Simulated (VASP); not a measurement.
Output of a VASP run:

File OSZICAR:
```
       N       E                     dE             d eps       ncg     rms          rms(c)
DAV:   1     0.123937889422E+03    0.12394E+03   -0.82660E+03  8109   0.137E+03
DAV:   2    -0.380621998180E+01   -0.12774E+03   -0.12457E+03  8255   0.326E+02
DAV:   3    -0.884819487636E+01   -0.50420E+01   -0.50184E+01  9795   0.722E+01
DAV:   4    -0.893063824181E+01   -0.82443E-01   -0.82426E-01  9910   0.847E+00
DAV:   5    -0.893374982065E+01   -0.31116E-02   -0.31115E-02 11089   0.143E+00    0.680E+00
DAV:   6    -0.876445329017E+01    0.16930E+00   -0.39519E-01  8969   0.950E+00    0.330E+00
DAV:   7    -0.872696773055E+01    0.37486E-01   -0.71617E-02 10029   0.529E+00    0.140E+00
DAV:   8    -0.872008490601E+01    0.68828E-02   -0.18907E-02  8738   0.135E+00    0.382E-01
DAV:   9    -0.871931533707E+01    0.76957E-03   -0.18791E-03  9977   0.760E-01    0.512E-02
DAV:  10    -0.871931559035E+01   -0.25328E-06   -0.39899E-05 10329   0.106E-01    0.225E-02
DAV:  11    -0.871931630617E+01   -0.71582E-06   -0.41682E-06  8843   0.188E-02
   1 F= -.87193163E+01 E0= -.87067553E+01  d E =-.251219E-01
```

File OUTCAR:
```
------------------------ aborting loop because EDIFF is reached ----------------------------------------
  FORCE on cell =-STRESS in cart. coord.  units (eV):
  Direction    XX          YY          ZZ          XY          YZ          ZX
  --------------------------------------------------------------------------------------
  Total        1.3597277      1.3779858      1.3876444      0.0424437      0.0070854      0.0115744
  in kB       63.4618077     64.3139594     64.7647503      1.9809524      0.3306910      0.5402073
  external PRESSURE =      64.1801725 kB  Pullay stress =       0.0000000 kB
  volume of cell :       34.33
      direct lattice vectors                 reciprocal lattice vectors
     3.250000000  0.000000000  0.000000000     0.307692308  0.000000000  0.000000000
     0.000000000  3.250000000  0.000000000     0.000000000  0.307692308  0.000000000
     0.000000000  0.000000000  3.250000000     0.000000000  0.000000000  0.307692308
 POSITION                                       TOTAL-FORCE (eV/Angst)
 -----------------------------------------------------------------------------------
      1.65279      1.64180      1.62955        -0.262353     -0.159800     -0.043472
      3.22221      3.23320      3.24545         0.262353      0.159800      0.043472
 -----------------------------------------------------------------------------------
    total drift:                                0.002012      0.001662      0.000543
  FREE ENERGIE OF THE ION-ELECTRON SYSTEM (eV)
  ---------------------------------------------------
  free  energy   TOTEN  =        -8.7193163062 eV

  energy  without entropy=       -8.6941943631  energy(sigma->0) =       -8.70675533
```
(Selected blocks of OUTCAR.)

POSCAR:
```
PdIn
1
    3.2500000000     0.0000000000     0.0000000000
    0.0000000000     3.2500000000     0.0000000000
    0.0000000000     0.0000000000     3.2500000000
In Pd
1 1
Direct
  0.5085500000   0.5051690000   0.5014000000
 -0.0085500000  -0.0051690000  -0.0014000000
```

Task: Reconstruct the remaining input files.

Result: One answer among several that fit: the input of the run itself, PBE GGA, plane waves, VASP's PBE PAW potentials (set 64).

File KPOINTS:
```
Regular mesh
0
gamma
8 8 8
```

INCAR:
```
SYSTEM  =  PdIn
PREC  =  Accurate; ENCUT  =  300; LREAL  =  .FALSE.
LASPH  =  .TRUE.
EDIFF  =  1E-6; NELM  =  100; ALGO  =  Normal
LMAXMIX  =  4
ISMEAR  =  -1; SIGMA  =  0.1
GGA  =  PE
ISIF  =  2
LWAVE  =  .FALSE.; LCHARG  =  .FALSE.
```

POTCAR, in this order: In_d Pd (PBE.64 set). Program: vasp_std.

At this cut-off the stress carries a Pulay error, which pulls relaxed volumes low.

The structure is a typed PdIn crystal (Pm-3m). The cell was not relaxed at this level, atoms are displaced from their ideal sites. The electron count is odd and the run is not spin-polarised, which forces a metal.
